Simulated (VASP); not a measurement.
Method: PBEsol GGA, VASP's PBE PAW potentials (set 64) (plane waves; VASP).

A VASP calculation is set up with these files.

**POSCAR**
```
InN
1
    0.0000000000     2.5444570449     2.5444570449
    2.5444570449     0.0000000000     2.5444570449
    2.5444570449     2.5444570449     0.0000000000
In N
1 1
Direct
  0.0000000000   0.0000000000   0.0000000000
  0.2500000000   0.2500000000   0.2500000000
```

File KPOINTS:
```
K-points
0
gamma
 12 12 12
0 0 0
```

INCAR:
```
ALGO = Normal
EDIFF = 1E-7
ENCUT = 600
GGA = PS
ISIF = 2
ISMEAR = 1
LASPH = T
LCHARG = F
LMAXMIX = 4
LREAL = F
LWAVE = F
NELM = 100
PREC = Accurate
SIGMA = 0.1
SYSTEM = InN
```

POTCAR, in this order: In_d N (PBE.64 set). Program: vasp_std.

Problem. What will the output report for the number of irreducible k-points (NKPTS), number of bands (NBANDS), largest plane-wave count, number of space-group operations, FFT grid (NGX, NGY, NGZ)?

Solution. 
- number of irreducible k-points (NKPTS) = 72
- number of bands (NBANDS) = 13
- largest plane-wave count = 1124
- number of space-group operations = 24
- FFT grid (NGX, NGY, NGZ) = 30 × 30 × 30

The compound is InN in the zinc blende structure, a metastable form; wurtzite is the usual one. This cell was strained or had an atom moved on purpose.
